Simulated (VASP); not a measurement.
# MnPd2 in VASP: single point with PBE

Aim: the single point of MnPd2 with PBE.

Program: VASP 6.6.1. These are calculated values, not measurements. Logs are shortened: lines on timing, memory, paths and dates and some standing lists are left out, and cuts for length are marked.

## 1. Starting point

The cell holds a slab with vacuum, 3 atoms: a = 2.753 Å, b = 2.753 Å, c = 18.364 Å, α = 90.00°, β = 90.00°, γ = 120.00°.

The cell was built by a generator and needn't be a form met in nature.

## 2. Single point, PBE, collinear spin, typed start

File INCAR:

```
SYSTEM = MnPd2
PREC     = Accurate       ! precision mode
ENCUT    = 520            ! plane-wave cutoff, eV
EDIFF    = 1E-7           ! SCF threshold, eV
ISMEAR   = -1             ! smearing method
SIGMA    = 0.1            ! smearing width, eV
LREAL    = .False.        ! projectors in reciprocal space
LASPH    = .True.         ! aspherical terms in the spheres
NELM     = 150            ! most SCF steps
ALGO     = Normal         ! electronic algorithm
ISIF     = 2              ! what is computed and relaxed
LWAVE    = .False.        ! write WAVECAR
LCHARG   = .True.         ! write CHGCAR
ISPIN    = 2              ! spin polarisation
MAGMOM   = 0 0 3.5        ! initial moments
LORBIT   = 11             ! projections on sites
LMAXMIX  = 4              ! l up to which the mixer works
GGA      = PE             ! functional
LELF     = .True.         ! ELF
LVHAR    = .True.       
NBANDS   = 28             ! bands
```

File KPOINTS:

```
Automatic mesh
0
Gamma
  14 14 1
  0 0 0
```

File POSCAR:

```
MnPd2
1.0
    2.7527669101     -0.0000002865      0.0000000000
   -1.3763832070      2.3839662181      0.0000000000
    0.0000000000      0.0000000000     18.3636200000
Pd Mn
2 1
Direct
    0.0000000000      0.0000000000      0.3765132380
    0.6666666667      0.3333333333      0.5052671914
    0.3333333333      0.6666666667      0.6218035706
```

Potentials or basis: VASP PAW PBE potentials, release 64 (Pd, Mn_pv).

The run is started by

```console
$ cat potpaw_PBE.64/Pd/POTCAR potpaw_PBE.64/Mn_pv/POTCAR > POTCAR
$ mpirun -np 1 vasp_std > vasp.out
```

OUTCAR:

```text
SYSTEM = MnPd2
   PREC = Accurate
   ENCUT = 520
   EDIFF = 1E-7
   ISMEAR = -1
   LREAL = .False.
   LASPH = .True.
   NELM = 150
   ISIF = 2
   ISPIN = 2
   LORBIT = 11
   GGA = PE

 ion  position               nearest neighbor table
   1  0.000  0.000  0.377-   2 2.85   2 2.85   2 2.85
   2  0.667  0.333  0.505-   3 2.67   3 2.67   3 2.67   1 2.85   1 2.85   1 2.85
   3  0.333  0.667  0.622-   2 2.67   2 2.67   2 2.67

  LATTYP: Found a hexagonal cell.
 ALAT       =     2.7527669101
 C/A-ratio  =     6.6709680114

  Lattice vectors:

 A1 = (   2.7527669101,  -0.0000002865,   0.0000000000)
 A2 = (  -1.3763832070,   2.3839662181,   0.0000000000)
 A3 = (   0.0000000000,   0.0000000000,  18.3636200000)

Analysis of symmetry for initial positions (statically):
=====================================================================
 Subroutine PRICEL returns:
 Original cell was already a primitive cell.

 Routine SETGRP: Setting up the symmetry group for a
 hexagonal supercell.

 Subroutine GETGRP returns: Found  6 space group operations
 (whereof  6 operations were pure point group operations)
 out of a pool of 24 trial point group operations.

The static configuration has the point symmetry C_3v.

Analysis of symmetry for dynamics (positions and initial velocities):
=====================================================================
 Subroutine PRICEL returns:
 Original cell was already a primitive cell.

 Routine SETGRP: Setting up the symmetry group for a
 hexagonal supercell.

 Subroutine GETGRP returns: Found  6 space group operations
 (whereof  6 operations were pure point group operations)
 out of a pool of 24 trial point group operations.

The dynamic configuration has the point symmetry C_3v.

Analysis of structural, dynamic, and magnetic symmetry:
=====================================================================
 Subroutine PRICEL returns:
 Original cell was already a primitive cell.

 Routine SETGRP: Setting up the symmetry group for a
 hexagonal supercell.

 Subroutine GETGRP returns: Found  6 space group operations
 (whereof  6 operations were pure point group operations)
 out of a pool of 24 trial point group operations.

The overall configuration has the point symmetry C_3v.

 Subroutine INISYM returns: Found  6 space group operations
 (whereof  6 operations are pure point group operations),
 and found     1 'primitive' translations

----------------------------------------------------------------------------------------

                                     Primitive cell

  volume of cell :     120.5113

  direct lattice vectors                    reciprocal lattice vectors
     2.752766910 -0.000000286  0.000000000     0.363270881  0.209734490  0.000000000
    -1.376383207  2.383966218  0.000000000     0.000000044  0.419469056  0.000000000
     0.000000000  0.000000000 18.363620000     0.000000000  0.000000000  0.054455494

  length of vectors
     2.752766910  2.752766910 18.363620000     0.419469056  0.419469056  0.054455494

  position of ions in fractional coordinates (direct lattice)
     0.000000000  0.000000000  0.376513238
     0.666666667  0.333333333  0.505267191
     0.333333333  0.666666667  0.621803571

  ion indices of the primitive-cell ions
   primitive index   ion index
                 1           1
                 2           2
                 3           3

----------------------------------------------------------------------------------------

 KPOINTS: Automatic mesh

Automatic generation of k-mesh.
 Grid dimensions read from file:
 generate k-points for:   14   14    1

 Generating k-lattice:

  Cartesian coordinates                     Fractional coordinates (reciprocal lattice)
     0.025947920  0.014981035  0.000000000     0.071428571  0.000000000  0.000000000
     0.000000003  0.029962075  0.000000000    -0.000000000  0.071428571  0.000000000
     0.000000000  0.000000000  0.054455494     0.000000000  0.000000000  1.000000000

  Length of vectors
     0.029962075  0.029962075  0.054455494

  Shift w.r.t. Gamma in fractional coordinates (k-lattice)
     0.000000000  0.000000000  0.000000000

 Subroutine IBZKPT returns following result:
 ===========================================

 Found     24 irreducible k-points:

 Following reciprocal coordinates:
            Coordinates               Weight
  0.000000  0.000000  0.000000      1.000000
  0.071429  0.000000  0.000000      6.000000
  0.142857  0.000000  0.000000      6.000000
  0.214286 -0.000000  0.000000      6.000000
  0.285714 -0.000000  0.000000      6.000000
  0.357143 -0.000000  0.000000      6.000000
[... 16 lines left out ...]
  0.285714  0.285714  0.000000      6.000000
  0.357143  0.285714  0.000000      6.000000
   k-points           NKPTS =     24   k-points in BZ     NKDIM =     24   number of bands    NBANDS=     28
   number of dos      NEDOS =    301   number of ions     NIONS =      3
   total plane-waves  NPLWV =  56000
   dimension x,y,z NGX =    20 NGY =   20 NGZ =  140
   dimension x,y,z NGXF=    40 NGYF=   40 NGZF=  280
   ions per type =               2   1
   NGX,Y,Z   is equivalent  to a cutoff of  12.08, 12.08, 12.67 a.u.
   NGXF,Y,Z  is equivalent  to a cutoff of  24.16, 24.16, 25.35 a.u.
 SYSTEM =  MnPd2
   PREC   = accura    normal or accurate (medium, high low for compatibility)
   ISTART =      0    job   : 0-new  1-cont  2-samecut
   ICHARG =      2    charge: 1-file 2-atom 10-const
   ISPIN  =      2    spin polarized calculation?
   LNONCOLLINEAR =      F non collinear calculations
   LSORBIT =      F    spin-orbit coupling
   LASPH  =      T    aspherical Exc in radial PAW
   ENCUT  =  520.0 eV  38.22 Ry    6.18 a.u.   5.12  5.12 34.14*2*pi/ulx,y,z
   NELM   =    150;   NELMIN=  2; NELMDL= -5     # of ELM steps
   EDIFF  = 0.1E-06   stopping-criterion for ELM
   LREAL  =      F    real-space projection
   EDIFFG = 0.1E-05   stopping-criterion for IOM
   NSW    =      0    number of steps for IOM
   IBRION =     -1    ionic relax: 0-MD 1-quasi-New 2-CG
   NFREE  =      0    steps in history (QN), initial steepest desc. (CG)
   ISIF   =      2    stress and relaxation
   ISYM   =      2    0-nonsym 1-usesym 2-fastsym
   POTIM  = 0.5000    time-step for ionic-motion
   TEBEG  =    0.0;   TEEND  =   0.0 temperature during run
   PSTRESS=    0.0 pullay stress
   NELECT =      33.0000    total number of electrons
   NUPDOWN=      -1.0000    fix difference up-down
   EMIN   =  10.00;   EMAX   =-10.00  energy-range for DOS
   EFERMI =   0.00;   METHOD = LEGACY
   ISMEAR =    -1;   SIGMA  =   0.10  broadening in eV -4-tet -1-fermi 0-gaus
   EFERMI_NEDOS =   21; number of points for ismear=-14 and -15
   IALGO  =     38    algorithm
   IMIX   =      4    mixing-type and parameters
     AMIX     =   0.40;   BMIX     =  1.00
     AMIX_MAG =   1.60;   BMIX_MAG =  1.00
  volume/ion in A,a.u.               =      40.17       271.08
  Fermi-wavevector in a.u.,A,eV,Ry     =   1.063090  2.008950 15.376777  1.130161
  Thomas-Fermi vector in A             =   2.198563
   LORBIT       =     11    0 simple, 1 ext, 2 COOP (PROOUT), +10 PAW based schemes
   GGA     = PE    functional components
   LHFCALC =     F    Hartree Fock is set to
   AEXX    =    0.0000 exact exchange contribution
   IVDW    =     0    specifies the selected vdW correction
   LEPSILON=     F    determine dielectric tensor
   LRPA    =     F    only Hartree local field effects (RPA)
 spin polarized calculation
  energy-cutoff  :      520.00
  volume of cell :      120.51
 maximum number of plane-waves:      3269
   NGX = 11   NGY = 11   NGZ = 69

 number of electron      32.9999992 magnetization       4.2523801

 Free energy of the ion-electron system (eV)
  ---------------------------------------------------
  ext. energy  EPLUGINS =         0.00000000
  ---------------------------------------------------
  free energy    TOTEN  =       -18.10503903 eV

  energy without entropy =      -17.98683272  energy(sigma->0) =      -18.04593587

 E-fermi :   0.3496     XC(G=0):  -5.6819

 val. band max:        0.3368354052   @ k =   0.3571   0.2143   0.0000
 cond. band min:       0.3644121821   @ k =   0.2143   0.1429   0.0000
 fundamental gap:      0.0275767768
 Fermi energy:         0.3496072334

 spin component 1

 k-point     1 :       0.0000    0.0000    0.0000
  band No.  band energies     occupation
      1     -49.3551      1.00000
      2     -49.1332      1.00000
      3     -49.1332      1.00000
      4      -6.5209      1.00000
      5      -5.0087      1.00000
      6      -4.5915      1.00000
[... 20 lines left out ...]
     27       9.2475      0.00000
     28      12.3401      0.00000

 k-point     2 :       0.0714    0.0000    0.0000
  band No.  band energies     occupation
      1     -49.3538      1.00000
      2     -49.1429      1.00000
      3     -49.1356      1.00000
      4      -6.3676      1.00000
      5      -4.8694      1.00000
      6      -4.4542      1.00000
[... 20 lines left out ...]
     27       9.3388      0.00000
     28      12.4711      0.00000

 k-point     3 :       0.1429    0.0000    0.0000
  band No.  band energies     occupation
      1     -49.3504      1.00000
      2     -49.1699      1.00000
      3     -49.1422      1.00000
      4      -5.9322      1.00000
      5      -4.4966      1.00000
      6      -4.0993      1.00000
[... 615 lines left out ...]
      2     -49.2886      1.00000
      3     -49.2393      1.00000
      4      -3.9101      1.00000
      5      -3.5476      1.00000
      6      -3.4671      1.00000
[... 20 lines left out ...]
     27      10.7558      0.00000
     28      11.3392      0.00000

 k-point    24 :       0.3571    0.2857    0.0000
  band No.  band energies     occupation
      1     -49.3272      1.00000
      2     -49.2822      1.00000
      3     -49.2531      1.00000
      4      -3.8242      1.00000
      5      -3.5017      1.00000
      6      -3.4641      1.00000
[... 20 lines left out ...]
     27      10.6796      0.00000
     28      11.4418      0.00000
 Fermi energy:         0.3496072334

 spin component 2

 k-point     1 :       0.0000    0.0000    0.0000
  band No.  band energies     occupation
      1     -45.2773      1.00000
      2     -45.1970      1.00000
      3     -45.1970      1.00000
      4      -6.1598      1.00000
      5      -4.5546      1.00000
      6      -4.3105      1.00000
[... 20 lines left out ...]
     27       9.5973      0.00000
     28      12.5331      0.00000

 k-point     2 :       0.0714    0.0000    0.0000
  band No.  band energies     occupation
      1     -45.2758      1.00000
      2     -45.2083      1.00000
      3     -45.1997      1.00000
      4      -6.0011      1.00000
      5      -4.4074      1.00000
      6      -4.1941      1.00000
[... 20 lines left out ...]
     27       9.6830      0.00000
     28      12.6668      0.00000

 k-point     3 :       0.1429    0.0000    0.0000
  band No.  band energies     occupation
      1     -45.2716      1.00000
      2     -45.2396      1.00000
      3     -45.2072      1.00000
      4      -5.5519      1.00000
      5      -4.0305      1.00000
      6      -3.8840      1.00000
[... 616 lines left out ...]
      3     -45.2447      1.00000
      4      -3.5387      1.00000
      5      -3.1613      1.00000
      6      -3.1031      1.00000
[... 20 lines left out ...]
     27      11.0670      0.00000
     28      11.6728      0.00000

 k-point    24 :       0.3571    0.2857    0.0000
  band No.  band energies     occupation
      1     -45.3697      1.00000
      2     -45.3357      1.00000
      3     -45.2438      1.00000
      4      -3.4303      1.00000
      5      -3.0692      1.00000
      6      -3.0299      1.00000
[... 20 lines left out ...]
     27      11.2728      0.00000
     28      11.8223      0.00000

------------------------ aborting loop because EDIFF is reached ----------------------------------------

  FORCE on cell =-STRESS in cart. coord.  units (eV):
  Direction    XX          YY          ZZ          XY          YZ          ZX
  --------------------------------------------------------------------------------------
  -------------------------------------------------------------------------------------
  Total        0.0779572      0.0779572     -0.0629046     -0.0000000      0.0000000      0.0000000
  in kB        1.0364279      1.0364279     -0.8363057     -0.0000000      0.0000000      0.0000000
  external PRESSURE =       0.4121834 kB  Pullay stress =       0.0000000 kB

 VOLUME and BASIS-vectors are now :
 -----------------------------------------------------------------------------
  energy-cutoff  :      520.00
  volume of cell :      120.51
      direct lattice vectors                 reciprocal lattice vectors
     2.752766910 -0.000000286  0.000000000     0.363270881  0.209734490  0.000000000
    -1.376383207  2.383966218  0.000000000     0.000000044  0.419469056  0.000000000
     0.000000000  0.000000000 18.363620000     0.000000000  0.000000000  0.054455494

 POSITION                                       TOTAL-FORCE (eV/Angst)
 -----------------------------------------------------------------------------------
      0.00000      0.00000      6.91415        -0.000000      0.000000      0.017384
      1.37638      0.79466      9.27853        -0.000000      0.000000     -0.017827
      0.00000      1.58931     11.41856         0.000000     -0.000000      0.000443
 -----------------------------------------------------------------------------------
    total drift:                                0.000002     -0.000002      0.000319

  FREE ENERGIE OF THE ION-ELECTRON SYSTEM (eV)
  ---------------------------------------------------
  free  energy   TOTEN  =       -18.1050390285 eV

  energy  without entropy=      -17.9868327170  energy(sigma->0) =      -18.04593587

 total charge

# of ion       s       p       d       tot
------------------------------------------
    1        0.458   0.321   8.503   9.282
    2        0.499   0.476   8.496   9.471
    3        0.339   6.191   4.972  11.502
--------------------------------------------------
tot          1.296   6.988  21.972  30.255

 magnetization (x)

# of ion       s       p       d       tot
------------------------------------------
    1       -0.005  -0.002  -0.000  -0.007
    2       -0.019  -0.010   0.251   0.223
    3        0.012   0.034   3.712   3.758
--------------------------------------------------
tot         -0.012   0.023   3.962   3.973
```

It took 4.4 min on 1 thread of Intel Xeon Platinum 8488C (Sapphire Rapids), shared host; peak memory 0.35 GiB.

Results:

- Free energy: -18.1050 eV
- Largest force: 0.018 eV/Å
- Band gap on the k mesh: none (metal or under the smearing width)
- Net moment: 4.25 μB per cell
- Site moments: Pd -0.01, +0.22; Mn +3.76 μB
- Valence electrons inside the program's atomic spheres: Pd 9.28, 9.47; Mn 11.50

Forces on the atoms (eV/Å):
```
Pd   0.000  0.000  0.017
Pd   0.000  0.000 -0.018
Mn   0.000  0.000  0.000
```
